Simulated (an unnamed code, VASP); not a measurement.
# Zr2COF (Zr2COF MXene monolayer): VASP beside the unnamed code

One calculation is typed for both programs; each brings its own data sets. How far apart do they land? The cell is taken from a series of runs on this material, whose earlier steps may have relaxed, scaled, displaced or heated it; both programs get it as it stands.

Calculated with the unnamed code; plane waves, with VASP 6.6.1 beside it; PBE with D3(BJ).

## 1. Starting point

The cell holds 5 atoms: 1 F, 2 Zr, 1 C and 1 O. Cell: a = 3.273 Å, b = 3.273 Å, c = 22.948 Å, α = 90.0°, β = 90.0°, γ = 120.0°. Vacuum lies along c.

## 2. The unnamed code: single point, PBE with D3(BJ)

The unnamed code runs on its default PAW (the set named soft_2) files.

With cell and atoms fixed, the geometry can't cause a difference; cores, projectors, grids and the points listed under the comparison can.

input.yaml reads:

```yaml
crystal:
  lattice:
    - [3.2733767781, 0.0, 0.0]
    - [-1.636688389, 2.834827446, 0.0]
    - [0.0, 0.0, 22.94845559]
  atoms:
    - { symbol: F, position: [0.3333333333, 0.6666666667, 0.3921832545] }
    - { symbol: Zr, position: [0.6666666667, 0.3333333333, 0.449889734] }
    - { symbol: C, position: [0.0, 0.0, 0.5035914804] }
    - { symbol: Zr, position: [0.3333333333, 0.6666666667, 0.5658273256] }
    - { symbol: O, position: [0.6666666667, 0.3333333333, 0.6078167455] }
kpoints:
  mp_grid: { grid: [18, 18, 1] }
  band_path:
    path: [[0, 0, 0], [0.5, 0, 0], [0.33333333, 0.33333333, 0], [0, 0, 0]]
    npoints: 16
hamiltonian:
  xc: pbe
  dispersion: d3bj
scf:
  occupations: { method: fermi_dirac, width: 0.05 }
  convergence: { dr2_threshold: 1.0e-10 }
efield:
  axis: 3
  dipole_correction: true
  ramp_position: 0.97
  ramp_width: 0.06
  amplitude: 0
output:
  dos: { projected: true, e_range: [-6, 5] }
  bader: true
  write_potential: true
  write_density: true
  volumetric_format: npy
  elf: true
```

The run is started by

```bash
dft run input.yaml --threads 4 --pin off --max-ram 6144MiB --backend cpu --events-out ev --progress --plain --runs-dir out
```

Numbers of over 12 decimals in the logs are rounded to 6 here.

The program printed:

```text
Engine: dft, x86_64-unknown-linux-gnu
Pseudopotentials: kind: paw
Pseudopotential: F, paw, valence charge 7, recommended cutoff 420 eV (normal), F.paw
Pseudopotential: Zr, paw, valence charge 12, recommended cutoff 420 eV (normal), Zr.paw
Pseudopotential: C, paw, valence charge 4, recommended cutoff 420 eV (normal), C.paw
Pseudopotential: O, paw, valence charge 6, recommended cutoff 420 eV (normal), O.paw
Functional definition: PBE
  parameter kappa = 0.804
  parameter beta = 0.066725
  exchange = pbe_x(kappa = kappa, mu = beta*pi^2/3)
  correlation = pbe_c(beta = beta)
Crystal: 5 atoms, lattice volume = 212.949 Å³
Basis set: ecut = 420 eV, 4229 PW (Γ)
Bands: 26, of which v1, the nominal top of the filled ones, is band 21 counted from 1 (20 counted from 0)
Symmetry: 6 space group operations
Space group: P3m1 (ITA 156), of the structure as read, at distance tolerance 6.0e-5 Å
k-points: 37 of 324 (time reversal used)
Non-local potential: F, projectors of the file, l = 0: 2, l = 1: 2, l = 2: 1
Non-local potential: Zr, projectors of the file, l = 0: 3, l = 1: 2, l = 2: 2, l = 3: 2
Non-local potential: C, projectors of the file, l = 0: 2, l = 1: 2, l = 2: 1
Non-local potential: O, projectors of the file, l = 0: 2, l = 1: 2, l = 2: 1
PAW form: soft (Blöchl's): semilocal exchange-correlation on the pseudo side does not see the compensation charge
PAW one-centre angular grid: F, 110 points (default); XC on 64 Gauss nodes
PAW one-centre angular grid: Zr, 590 points (default); XC on 64 Gauss nodes
PAW one-centre angular grid: C, 110 points (default); XC on 64 Gauss nodes
PAW one-centre angular grid: O, 110 points (default); XC on 64 Gauss nodes
Initial density: superposition of atomic densities (neutral atoms: chi_scale 0, normalization atom), corrected by the library's trained network
Initial wavefunctions: pseudopotential atomic-orbital guess
Functional: x = pbe(κ = 0.804, μ = 0.219515), c = pbe(β = 0.066725)
SCF iter   1: F=—  HF=-10001.211021 eV  |F-HF|=—  |Δ(HF+E_count)|=         —  Δρ=4.55e-3  dr2=3.53e-1  ethr=1.77e-3  p=-0.031 e·Å  D=-2.67e-2 V/Å  ΔV_dip=0.61 eV  dr2_dipole=8.75e-2  V_vac-E_F(+/−)=4.93/4.32 eV  ⟨swp⟩=7.9  Hψ=4997  notcnv=0
efield: sawtooth ramp at fractional position 0.9700 (set: `efield.ramp_position`, or a place that a band, a saddle search or an elastic batch's reference lends), width 0.0600; the density the first Hamiltonian is built on has a dipole p = -0.031 e·Å; the dipole correction subtracts the counter field D = -2.67e-2 V/Å, which shifts the + side's vacuum level by +0.61 eV against the − side's; the planar-averaged density in the ramp window peaks in size at 1.3e-5 e/Å³
preconditioner: auto → LDOS  [metal: Δε(μ)=0.041 eV  Ē_g=9.022 eV  σ=0.050 eV  W_gap=0.20  n_scr=14 (ndim 8)  ℏωp=12.2 eV  f_vac=0.672  D(μ)=1.71/eV (n_scr^D=8)  β→1.0]
SCF iter   2: F=—  HF=-10001.175389 eV  |F-HF|=—  |Δ(HF+E_count)|=   3.56e-2  Δρ=2.00e-3  dr2=2.13e-2  ethr=8.61e-4  p=-0.074 e·Å  D=-6.28e-2 V/Å  ΔV_dip=1.44 eV  dr2_dipole=3.45e-3  V_vac-E_F(+/−)=5.11/3.66 eV  ⟨swp⟩=2.1  Hψ=1435  notcnv=0  defer=18
SCF iter   3: F=—  HF=-10001.175211 eV  |F-HF|=—  |Δ(HF+E_count)|=   1.79e-4  Δρ=1.77e-3  dr2=6.82e-3  ethr=5.20e-5  p=-0.077 e·Å  D=-6.53e-2 V/Å  ΔV_dip=1.50 eV  dr2_dipole=2.94e-4  V_vac-E_F(+/−)=5.24/3.74 eV  ⟨swp⟩=2.4  Hψ=1822  notcnv=0  defer=18
SCF iter   4: F=—  HF=-10001.173600 eV  |F-HF|=—  |Δ(HF+E_count)|=   1.61e-3  Δρ=3.55e-4  dr2=3.22e-4  ethr=1.66e-5  p=-0.081 e·Å  D=-6.86e-2 V/Å  ΔV_dip=1.57 eV  dr2_dipole=1.11e-5  V_vac-E_F(+/−)=5.22/3.65 eV  ⟨swp⟩=2.0  Hψ=1684  notcnv=0  defer=18
SCF iter   5: F=—  HF=-10001.173575 eV  |F-HF|=—  |Δ(HF+E_count)|=   2.51e-5  Δρ=6.44e-5  dr2=8.27e-6  ethr=7.86e-7  p=-0.081 e·Å  D=-6.89e-2 V/Å  ΔV_dip=1.58 eV  dr2_dipole=1.76e-7  V_vac-E_F(+/−)=5.24/3.66 eV  ⟨swp⟩=3.4  Hψ=1904  notcnv=0  defer=18
SCF iter   6: F=—  HF=-10001.173580 eV  |F-HF|=—  |Δ(HF+E_count)|=   4.81e-6  Δρ=2.33e-5  dr2=1.39e-6  ethr=2.02e-8  p=-0.081 e·Å  D=-6.87e-2 V/Å  ΔV_dip=1.58 eV  dr2_dipole=1.06e-7  V_vac-E_F(+/−)=5.24/3.66 eV  ⟨swp⟩=2.2  Hψ=1515  notcnv=0  defer=18
SCF iter   7: F=—  HF=-10001.173484 eV  |F-HF|=—  |Δ(HF+E_count)|=   9.58e-5  Δρ=5.28e-6  dr2=4.22e-8  ethr=3.40e-9  p=-0.081 e·Å  D=-6.88e-2 V/Å  ΔV_dip=1.58 eV  dr2_dipole=3.08e-10  V_vac-E_F(+/−)=5.24/3.66 eV  ⟨swp⟩=2.1  Hψ=1399  notcnv=0  defer=18
SCF iter   8: F=—  HF=-10001.173484 eV  |F-HF|=—  |Δ(HF+E_count)|=   1.22e-7  Δρ=1.95e-6  dr2=1.08e-8  ethr=1.03e-10  p=-0.081 e·Å  D=-6.88e-2 V/Å  ΔV_dip=1.58 eV  dr2_dipole=6.51e-10  V_vac-E_F(+/−)=5.24/3.66 eV  ⟨swp⟩=2.8  Hψ=1845  notcnv=0  defer=18
SCF iter   9: F=—  HF=-10001.173484 eV  |F-HF|=—  |Δ(HF+E_count)|=  3.80e-10  Δρ=3.88e-7  dr2=2.73e-10  ethr=2.62e-11  p=-0.081 e·Å  D=-6.88e-2 V/Å  ΔV_dip=1.58 eV  dr2_dipole=1.99e-12  V_vac-E_F(+/−)=5.24/3.66 eV  ⟨swp⟩=2.0  Hψ=1557  notcnv=0  defer=18
SCF iter  10: F=-10001.173484 eV  HF=-10001.173484 eV  |F-HF|=5.64e-11  |Δ(HF+E_count)|=  6.77e-10  Δρ=1.05e-7  dr2=2.09e-11  ethr=1.00e-12  p=-0.081 e·Å  D=-6.88e-2 V/Å  ΔV_dip=1.58 eV  dr2_dipole=1.02e-13  V_vac-E_F(+/−)=5.24/3.66 eV  ⟨swp⟩=7.4  Hψ=3103  notcnv=0
SCF 1 converged in 10 iterations: F = -10001.173484 eV  dr2 = 2.09e-11
  greatest PAW one-centre occupation: 0.996 electrons in one spin orbital (limit 2), on the Zr atom at site 1 (counted from 0), in its partial waves of l = 0
NSCF: frozen V_eff on 49 k-points
efield: sawtooth ramp at fractional position 0.9700 (kept from the solve that this one continues, or follows in the run), width 0.0600; the density the first Hamiltonian is built on has a dipole p = -0.081 e·Å; the dipole correction subtracts the counter field D = -6.88e-2 V/Å, which shifts the + side's vacuum level by +1.58 eV against the − side's; the planar-averaged density in the ramp window peaks in size at 2.4e-6 e/Å³
WARN: The output density's exchange-correlation potential varies sharply where the density is thin. Do not read a vacuum level from v_tot or v_xc, or from such a field of the output density. On a cell that repeats whose density bears no net charge and no dipole along the vacuum's axis use v_es (v_loc + v_h of the components); under efield.dipole_correction with no amplitude use v_es + v_field, which holds any externa [...]
SCF converged after 10 iterations
Free energy (F): -10001.173484 eV
Harris-Foulkes:  -10001.173484 eV  (|F-HF|=5.64e-11)
Internal energy: -10001.159193 eV  (E = F + TS)
E sigma→0 (E₀):  -10001.166339 eV
Entropy (-TS):   -0.014291 eV (-2.858 meV/atom)
Fermi energy:    0.961685 eV
Dipole field:    D = -0.068765 V/Å  (p = -0.080924 e·Å, saw-weighted, corrected)
Work function:   Φ+ = 5.2373 eV   Φ− = 3.6593 eV
Levels:          The Fermi level and band energies are counted from a zero that moves with the ramp; work functions are not
--- Per-component energies (eV) ---
  E_band       = -690.655386
  E_kinetic    = 1140.964558
  E_local      = -35537.209918  (includes V_loc(G=0)·N_el)
  E_nonlocal   = 303.484755
  E_hartree    = 17155.315280
  E_xc         = -528.421991
  E_vxc        = -642.363126  (∫ρ·V_xc dr)
  E_paw        = -6363.757930  (= ΣΔE_a)
  E_vpaw       = -266.322728  (= ΣTr[D̂ρ^β])
  E_aug_tail   = 0.004551  (compensation charges beyond the density's cutoff)
  E_efield     = 0.002782  (sawtooth field / dipole correction)
  E_vefield    = 0.155721  (∫n·V_field dr)
  E_ewald      = 13829.493295
  E_disp       = -1.034576  (pairwise vdW)
  E_smearing   = -0.014291  (= −TS)
  E_closure    = -0.000000  (closes the sum)
  Σ components = -10001.173484   (vs F -10001.173484, Δ=0.00e0)
--- Band table (eV; the first three rows and the last of 37) ---
  k-point 0: bands = [... 17 lower, -2.1642, -1.1685, -1.1685, 1.7285, 1.7285, 1.9558, 3.0489, 3.5355, ... 1 higher]
  k-point 1: bands = [... 17 lower, -2.1289, -1.2841, -1.1971, 1.5911, 1.7730, 2.0356, 3.0120, 3.5858, ... 1 higher]
  k-point 2: bands = [... 17 lower, -2.0829, -1.5491, -1.2717, 1.3430, 1.9113, 2.0989, 3.0190, 3.7154, ... 1 higher]
  k-point 36: bands = [... 17 lower, -2.6185, -2.3332, -2.1438, 1.7922, 2.5901, 2.9108, 3.9141, 3.9397, ... 1 higher]
--- Bader charges: 5 sites ---
  site symbol  charge [e]  shift [e]
     0      F     -0.7997     0.0003
     1     Zr      1.9181     0.0009
     2      C     -2.0590     0.0013
     3     Zr      2.2105     0.0004
     4      O     -1.2698     0.0002
  estimated error of the sums over rays = 7.2e-4 e
```

It took 21 s on 4 threads of AMD EPYC 7R43 (Zen 3), shared host; peak memory 0.68 GiB.

In the SCF lines HF is the Harris–Foulkes energy and dr2 the Hartree energy of the density residual, in eV; the loop may stop once dr2 is under the threshold and the program's other checks hold. Hψ counts applications of the Hamiltonian.

## 3. VASP: single point, PBE with D3(BJ)

The same cell, functional, mesh and smearing now go to VASP, with its own data sets.

Lines of VASP's logs that name or quote its potential files are left out.

INCAR reads:

```
SYSTEM = Zr2COF
PREC = Accurate
ENCUT = 520
EDIFF = 1E-06
NELM = 120
ISMEAR = -1
SIGMA = 0.05
LREAL = .FALSE.
ALGO = Normal
GGA = PE
IVDW = 12
NBANDS = 26
LASPH = .TRUE.
LORBIT = 11
LWAVE = .FALSE.
LCHARG = .FALSE.
ISIF = 2
LDIPOL = .TRUE.
IDIPOL = 3
DIPOL = 0.5 0.5 0.504
LVHAR = .TRUE.
GGA_COMPAT = .FALSE.
NELMDL = -8
KPAR = 2
```

POSCAR reads:

```
Zr2COF
1.0
    3.2733767781      0.0000000000      0.0000000000
   -1.6366883890      2.8348274460      0.0000000000
    0.0000000000      0.0000000000     22.9484555900
F Zr C O
1 2 1 1
Direct
    0.3333333333      0.6666666667      0.3921832545
    0.6666666666      0.3333333334      0.4498897340
    0.3333333333      0.6666666667      0.5658273256
    1.0000000000      0.0000000000      0.5035914804
    0.6666666666      0.3333333334      0.6078167455
```

KPOINTS reads:

```
Automatic mesh
0
Gamma
18 18 1
0 0 0
```

Potentials, in the order of the species: F, Zr_sv, C and O (PBE family, release 64).

The run is started by

```bash
mpirun -np 2 vasp_std
```

The program printed:

```text
[banner, memory and clock lines left out]
running    2 mpi-ranks, on    1 nodes
 distrk:  each k-point on    1 cores,    2 groups
 distr:  one band on    1 cores,    1 groups

 POSCAR found type information on POSCAR F ZrC O
 POSCAR found :  4 types and       5 ions
 LDA part: xc-table for (Slater+PW92), standard interpolation
 POSCAR, INCAR and KPOINTS ok, starting setup
 FFT: planning ... GRIDC
 FFT: planning ... GRID_SOFT
 FFT: planning ... GRID
 WAVECAR not read
 entering main loop
       N       E                     dE             d eps       ncg     rms          rms(c)
DAV:   1     0.422545153533E+03    0.42255E+03   -0.20554E+04  2212   0.133E+03
DAV:   2    -0.788723864671E+01   -0.43043E+03   -0.42436E+03  2426   0.378E+02
DAV:   3    -0.503495149242E+02   -0.42462E+02   -0.42227E+02  2870   0.112E+02
DAV:   4    -0.528380834120E+02   -0.24886E+01   -0.24843E+01  3182   0.240E+01
DAV:   5    -0.529554482069E+02   -0.11736E+00   -0.11736E+00  2896   0.362E+00
DAV:   6    -0.529570796304E+02   -0.16314E-02   -0.16314E-02  2824   0.537E-01
DAV:   7    -0.529571395515E+02   -0.59921E-04   -0.59921E-04  2984   0.802E-02
DAV:   8    -0.529571407626E+02   -0.12111E-05   -0.12109E-05  2680   0.135E-02    0.310E+01
DAV:   9    -0.443613179405E+02    0.85958E+01   -0.62243E+01  2302   0.436E+01    0.122E+01
DAV:  10    -0.442858152335E+02    0.75503E-01   -0.91700E+00  2684   0.163E+01    0.687E+00
DAV:  11    -0.441906117007E+02    0.95204E-01   -0.50763E+00  2940   0.120E+01    0.186E+00
DAV:  12    -0.440604313296E+02    0.13018E+00   -0.11977E+00  2632   0.496E+00    0.624E-01
DAV:  13    -0.440584973150E+02    0.19340E-02   -0.66222E-02  2444   0.150E+00    0.414E-01
DAV:  14    -0.440548156084E+02    0.36817E-02   -0.82749E-03  2946   0.572E-01    0.217E-01
[...]
DAV:  19    -0.440530622351E+02   -0.27804E-03   -0.56360E-05  2450   0.347E-02    0.188E-02
DAV:  20    -0.440532154211E+02   -0.15319E-03   -0.10251E-05  2400   0.163E-02    0.438E-03
DAV:  21    -0.440534279399E+02   -0.21252E-03   -0.96546E-06  2094   0.122E-02    0.281E-03
DAV:  22    -0.440534876035E+02   -0.59664E-04   -0.24713E-06  1934   0.589E-03    0.109E-03
DAV:  23    -0.440535161817E+02   -0.28578E-04   -0.16781E-06  1908   0.431E-03    0.933E-04
DAV:  24    -0.440535218319E+02   -0.56502E-05   -0.21406E-07  1682   0.176E-03    0.374E-04
DAV:  25    -0.440535253618E+02   -0.35299E-05   -0.27672E-07  1890   0.152E-03    0.309E-04
DAV:  26    -0.440535262894E+02   -0.92755E-06   -0.39532E-08  1584   0.817E-04
   1 F= -.45087983E+02 E0= -.45080830E+02  d E =-.143049E-01
```

OUTCAR, selected parts (step 3):

```text
ion  position               nearest neighbor table
   1  0.333  0.667  0.392-   2 2.31   2 2.31   2 2.31
   2  0.667  0.333  0.450-   4 2.26   4 2.26   4 2.26   1 2.31   1 2.31   1 2.31   3 3.26   3 3.26
                             3 3.26
   3  0.333  0.667  0.566-   5 2.12   5 2.12   5 2.12   4 2.37   4 2.37   4 2.37   2 3.26   2 3.26
                             2 3.26
   4  0.000  0.000  0.504-   2 2.26   2 2.26   2 2.26   3 2.37   3 2.37   3 2.37
   5  0.667  0.333  0.608-   3 2.12   3 2.12   3 2.12

  LATTYP: Found a hexagonal cell.
 ALAT       =     3.2733767781
 C/A-ratio  =     7.0106367661

 Subroutine GETGRP returns: Found  6 space group operations
 (whereof  6 operations were pure point group operations)

The static configuration has the point symmetry C_3v.

 Found     37 irreducible k-points:

   k-points           NKPTS =     37   k-points in BZ     NKDIM =     37   number of bands    NBANDS=     26

   dimension x,y,z NGX =    24 NGY =   24 NGZ =  180
   dimension x,y,z NGXF=    48 NGYF=   48 NGZF=  360

   ENCUT  =  520.0 eV  38.22 Ry    6.18 a.u.   6.09  6.09 42.67*2*pi/ulx,y,z

   NELECT =      41.0000    total number of electrons

 k-points in reciprocal lattice and weights: Automatic mesh
   0.00000000  0.00000000  0.00000000       0.003
   0.05555556  0.00000000  0.00000000       0.019
   0.11111111  0.00000000  0.00000000       0.019
   0.16666667 -0.00000000  0.00000000       0.019
   0.22222222  0.00000000  0.00000000       0.019
   0.27777778 -0.00000000  0.00000000       0.019
   0.33333333 -0.00000000  0.00000000       0.019
   0.38888889 -0.00000000  0.00000000       0.019
   0.44444444  0.00000000  0.00000000       0.019
[...]
0.33333333  0.27777778  0.00000000       0.037
   0.33333333  0.33333333  0.00000000       0.006

 dipolmoment           0.000000      0.000000      0.080386 electrons x Angstroem

 average (electrostatic) potential at core
       1 -82.6482       2 -84.9448       3 -84.5898       4 -54.6982       5 -76.2119

 E-fermi :  -0.4720

 k-point     1 :       0.0000    0.0000    0.0000
  band No.  band energies     occupation
    ...
     16      -5.5691      2.00000
     17      -5.5691      2.00000
     18      -3.5981      2.00000
     19      -2.6020      2.00000
     20      -2.6020      2.00000
     21       0.2936      0.00000
     22       0.2936      0.00000
     23       0.5238      0.00000
     24       1.6268      0.00000
     25       2.1027      0.00000
    ...

 k-point     2 :       0.0556    0.0000    0.0000
  band No.  band energies     occupation
    ...
     16      -5.5804      2.00000
     17      -5.5421      2.00000
     18      -3.5625      2.00000
     19      -2.7178      2.00000
     20      -2.6306      2.00000
     21       0.1570      0.00001
     22       0.3382      0.00000
     23       0.6023      0.00000
     24       1.5887      0.00000
     25       2.1531      0.00000
    ...

 k-point     3 :       0.1111    0.0000    0.0000
  band No.  band energies     occupation
    ...
     16      -5.5741      2.00000
     17      -5.4662      2.00000
     18      -3.5162      2.00000
     19      -2.9830      2.00000
     20      -2.7052      2.00000
     21      -0.0909      0.00098
     22       0.4767      0.00000
     23       0.6647      0.00000
     24       1.5941      0.00000
     25       2.2828      0.00000
    ...

 Edisp (eV)   -1.03446

  Total       0.07811     0.07811     0.01572     0.00000    -0.00000     0.00000
  in kB       0.58766     0.58766     0.11827     0.00000    -0.00000     0.00000
  external pressure =        0.43 kB  Pullay stress =        0.00 kB

  energy-cutoff  :      520.00
  volume of cell :      212.95
      direct lattice vectors                 reciprocal lattice vectors
     3.273376778  0.000000000  0.000000000     0.305494927  0.176377578  0.000000000
    -1.636688389  2.834827446  0.000000000     0.000000000  0.352755157  0.000000000
     0.000000000  0.000000000 22.948455590     0.000000000  0.000000000  0.043575917

 POSITION                                       TOTAL-FORCE (eV/Angst)
 -----------------------------------------------------------------------------------
     -0.00000      1.88988      9.00000        -0.000000     -0.000000     -0.019835
      1.63669      0.94494     10.32427         0.000000     -0.000000     -0.002845
     -0.00000      1.88988     12.98486        -0.000000      0.000000     -0.008364
      0.00000      0.00000     11.55665         0.000000     -0.000000      0.003975
      1.63669      0.94494     13.94846         0.000000      0.000000      0.027070
 -----------------------------------------------------------------------------------
    total drift:                                0.000002     -0.000001     -0.000433

  FREE ENERGIE OF THE ION-ELECTRON SYSTEM (eV)
  ---------------------------------------------------
  free  energy   TOTEN  =       -45.0879825059 eV

  energy  without entropy=      -45.0736776021  energy(sigma->0) =      -45.08083005

 vacuum level on the upper side and lower side of the slab         4.781         3.215

 total charge
# of ion       s       p       d       tot
------------------------------------------
    1        1.738   4.349   0.000   6.086
    2        2.171   6.011   1.665   9.847
    3        2.174   6.053   1.532   9.759
    4        0.878   1.533   0.000   2.411
    5        1.570   3.467   0.000   5.037
--------------------------------------------------
tot          8.530  21.412   3.197  33.139

[... 3 further parts left out ...]
```

This run has no spin polarisation. Its electron count is odd, so without a moment it is a metal by construction.

## 4. Differences

Known differences besides the potentials themselves: the cutoff is 420 eV in the unnamed code and 520 eV in VASP. Total energies have different zeros and are not compared.

Compared:

```csv
quantity,unnamed code,VASP,difference
"work function, lower of the two faces (eV)",3.66,3.69,-0.03
"work function, higher of the two faces (eV)",5.24,5.25,-0.02
```

Where the cell holds vacuum, a pressure given here is an average over it and none of the material.

## 5. What came out

```yaml
difference_in_work_function_lower_of_the_two_faces_single_point_pbe_with_d3_bj: -0.028 eV
```

The difference in work function, lower of the two faces is -0.028 eV (single point, PBE with D3(BJ)). How closely two codes agree says nothing of how well the functional describes the real material.

[Lines on the potential files, build, host, timing and source positions are cut from VASP's logs without a mark.]

[Logs are printed without paths, hosts, clocks, repeated set-up lines and the standing remarks that a program may print on its own settings, such as how far it seeks lower states.]

[Hosts, paths, dates, database ids (printed as entryN), source tags and the programs' standing remarks are cut or masked in the printed files.]

[VASP runs that did not converge can be left out without a line of their own.]
